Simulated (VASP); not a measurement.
Computed with modified Becke-Johnson potential (mBJ), VASP's PBE PAW potentials (set 64) (plane waves; VASP).

The input files of a VASP run:

**INCAR**
```
# general
SYSTEM  = BAs
PREC    = Accurate
ENCUT   = 520
LREAL   = .FALSE.
LASPH   = .TRUE.

# electronic loop
EDIFF   = 1E-6
NELM    = 200
ALGO    = Normal
LMAXMIX = 4
LMIXTAU = .TRUE.

# smearing
ISMEAR  = 0
SIGMA   = 0.05

# functional
METAGGA = MBJ

# ions
ISIF    = 0

# output
LWAVE   = .FALSE.
LCHARG  = .FALSE.
LORBIT  = 11
```

**KPOINTS**
```
K-points
0
Gamma
7 7 5
```

**KPOINTS_OPT**
```
k-points along high-symmetry lines
15
Line-mode
Reciprocal
  0.000000   0.000000   0.000000 ! GAMMA
  0.500000   0.500000   0.000000 ! S

  0.000000   0.000000   0.000000 ! GAMMA
  0.000000   0.000000   0.500000 ! Z

  0.000000   0.000000   0.000000 ! GAMMA
  0.500000   0.000000   0.000000 ! X

  0.000000   0.000000   0.000000 ! GAMMA
  0.000000   0.500000   0.000000 ! Y

  0.000000   0.000000   0.000000 ! GAMMA
  0.500000   0.000000   0.500000 ! U

  0.000000   0.000000   0.000000 ! GAMMA
  0.000000   0.500000   0.500000 ! T

  0.500000   0.500000   0.000000 ! S
  0.500000   0.500000   0.500000 ! R

  0.000000   0.000000   0.500000 ! Z
  0.500000   0.500000   0.500000 ! R
```

### POSCAR
```
BAs
1
    3.2792218884     0.0000000000     0.0000000000
    0.0000000000     3.2792218884     0.0000000000
    0.0000000000     0.0000000000     4.8498545350
B As
2 2
Direct
  0.0000000000   0.0000000000   0.0000000000
  0.5000000000   0.5000000000   0.5000000000
  0.5000000000   0.0000000000   0.2500000000
  0.0000000000   0.5000000000   0.7500000000
```

POTCAR, in this order: B As (PBE.64 set). Program: vasp_std. Read from the step before: WAVECAR.

The run wrote:

File OSZICAR:
```
       N       E                     dE             d eps       ncg     rms          rms(c)
DAV:   1     0.231092822903E+03    0.23109E+03   -0.21228E+00   720   0.187E+01    0.162E+00
DAV:   2     0.230924203511E+03   -0.16862E+00   -0.20954E+00   720   0.147E+01    0.356E+00
DAV:   3     0.230830674160E+03   -0.93529E-01   -0.64227E-02   924   0.176E+00    0.420E+00
DAV:   4     0.231205726476E+03    0.37505E+00   -0.11111E-02   844   0.962E-01    0.338E+00
DAV:   5     0.231915384311E+03    0.70966E+00   -0.10355E-01   820   0.230E+00    0.195E+00
DAV:   6     0.232188528776E+03    0.27314E+00   -0.15358E-02   776   0.845E-01    0.133E+00
DAV:   7     0.232246861855E+03    0.58333E-01   -0.18514E-03   868   0.431E-01    0.115E+00
DAV:   8     0.232241318386E+03   -0.55435E-02   -0.79128E-03   852   0.590E-01    0.590E-01
DAV:   9     0.232245159019E+03    0.38406E-02   -0.33294E-03   880   0.390E-01    0.200E-01
DAV:  10     0.232261694400E+03    0.16535E-01   -0.37515E-04   964   0.150E-01    0.605E-02
DAV:  11     0.232252669950E+03   -0.90245E-02   -0.22067E-04   728   0.152E-01    0.128E-02
DAV:  12     0.232255195956E+03    0.25260E-02   -0.22123E-04   756   0.133E-01    0.282E-02
DAV:  13     0.232253236238E+03   -0.19597E-02   -0.45316E-05   736   0.621E-02    0.504E-03
DAV:  14     0.232254774466E+03    0.15382E-02   -0.56314E-06   844   0.207E-02    0.112E-02
DAV:  15     0.232253825774E+03   -0.94869E-03   -0.17518E-06   504   0.121E-02    0.173E-03
DAV:  16     0.232254015609E+03    0.18983E-03   -0.27488E-07   376   0.550E-03    0.105E-03
DAV:  17     0.232254505304E+03    0.48970E-03   -0.34516E-08   372   0.193E-03    0.203E-04
DAV:  18     0.232254586456E+03    0.81152E-04   -0.33305E-08   372   0.131E-03    0.122E-04
DAV:  19     0.232254632742E+03    0.46286E-04   -0.48667E-09   372   0.558E-04    0.113E-04
DAV:  20     0.232254631530E+03   -0.12124E-05   -0.15549E-09   372   0.335E-04    0.476E-05
DAV:  21     0.232254649782E+03    0.18252E-04   -0.38747E-10   372   0.171E-04    0.238E-05
DAV:  22     0.232254657690E+03    0.79081E-05   -0.23578E-10   372   0.134E-04    0.450E-05
DAV:  23     0.232254666090E+03    0.84007E-05   -0.39847E-11   372   0.501E-05    0.218E-05
DAV:  24     0.232254670887E+03    0.47967E-05   -0.16839E-11   372   0.312E-05    0.326E-06
DAV:  25     0.232254669395E+03   -0.14926E-05   -0.58280E-12   372   0.149E-05    0.413E-06
DAV:  26     0.232254670570E+03    0.11758E-05   -0.20144E-12   372   0.629E-06    0.174E-06
DAV:  27     0.232254670094E+03   -0.47617E-06   -0.27962E-12   372   0.527E-06
   1 F= 0.23225467E+03 E0= 0.23225467E+03  d E =-.488056E-12
       N       E                     dE             ncg
       N       E                     dE             ncg
       N       E                     dE             ncg
       N       E                     dE             ncg
```

OUTCAR:
```
------------------------ aborting loop because EDIFF is reached ----------------------------------------
  volume of cell :       52.15
      direct lattice vectors                 reciprocal lattice vectors
     3.279221888  0.000000000  0.000000000     0.304950392  0.000000000  0.000000000
     0.000000000  3.279221888  0.000000000     0.000000000  0.304950392  0.000000000
     0.000000000  0.000000000  4.849854535     0.000000000  0.000000000  0.206191751
  FREE ENERGIE OF THE ION-ELECTRON SYSTEM (eV)
  ---------------------------------------------------
  free  energy   TOTEN  =       232.2546700941 eV

  energy  without entropy=      232.2546700941  energy(sigma->0) =      232.25467009

     CMBJ =    1.0000

     CMBJA=   -0.0120

     CMBJB=    1.0230

     CMBJE=    0.5000

    CMBJ =    1.2148

 total charge

# of ion       s       p       d       tot
------------------------------------------
    1        0.678   1.208   0.000   1.886
    2        0.678   1.208   0.000   1.886
    3        1.198   1.742   0.111   3.051
    4        1.198   1.742   0.111   3.051
--------------------------------------------------
tot          3.752   5.900   0.222   9.874
```
(Selected blocks of OUTCAR.)

OUTCAR:
```
 val. band max:        6.5839861571   @ k =   0.0000   0.0000   0.0000

 cond. band min:       7.9404190847   @ k =   0.4286   0.4286   0.0000


 Fermi energy:         6.8074371452

 k-point     1 :       0.0000    0.0000    0.0000
  band No.  band energies     occupation
      1      -9.2576      2.00000
      2      -5.0165      2.00000
      3      -2.6435      2.00000
      4       2.6050      2.00000
      5       2.6050      2.00000
      6       6.0754      2.00000
      7       6.5840      2.00000
      8       6.5840      2.00000
      9       8.6238      0.00000
     10       8.9049      0.00000
     11      10.1770      0.00000
     12      10.1770      0.00000

 k-point     2 :       0.1429    0.0000    0.0000
  band No.  band energies     occupation
      1      -9.0182      2.00000
      2      -4.9381      2.00000
      3      -2.4859      2.00000
      4       1.4822      2.00000
      5       2.8114      2.00000
      6       5.0156      2.00000
      7       5.2515      2.00000
      8       6.4659      2.00000
      9       8.9630      0.00000
     10      10.4382      0.00000
     11      10.4548      0.00000
     12      10.6178      0.00000

 k-point     3 :       0.2857    0.0000    0.0000
  band No.  band energies     occupation
      1      -8.3147      2.00000
      2      -5.0203      2.00000
      3      -2.0582      2.00000
      4       0.2628      2.00000
      5       2.5785      2.00000
      6       3.4025      2.00000
      7       3.5335      2.00000
      8       6.0397      2.00000
      9       9.5945      0.00000
     10      11.1433      0.00000
     11      11.2134      0.00000
     12      11.9880      0.00000

 k-point     4 :       0.4286    0.0000    0.0000
  band No.  band energies     occupation
      1      -7.2100      2.00000
      2      -5.9121      2.00000
      3      -1.1751      2.00000
      4       0.4202      2.00000
      5       0.5364      2.00000
      6       1.8152      2.00000
...
```

mBJ is a potential without an energy functional, so only the levels count.

The compound is BAs in the zinc blende structure. This is a bulk cell without vacuum, strained in the plane by -3 % and -3 % as in an epitaxial film. It holds two primitive cells, so its zone is folded: the levels listed at Γ include some from the primitive zone's edge, and the spacing between filled and empty levels there isn't to be read as the direct gap.
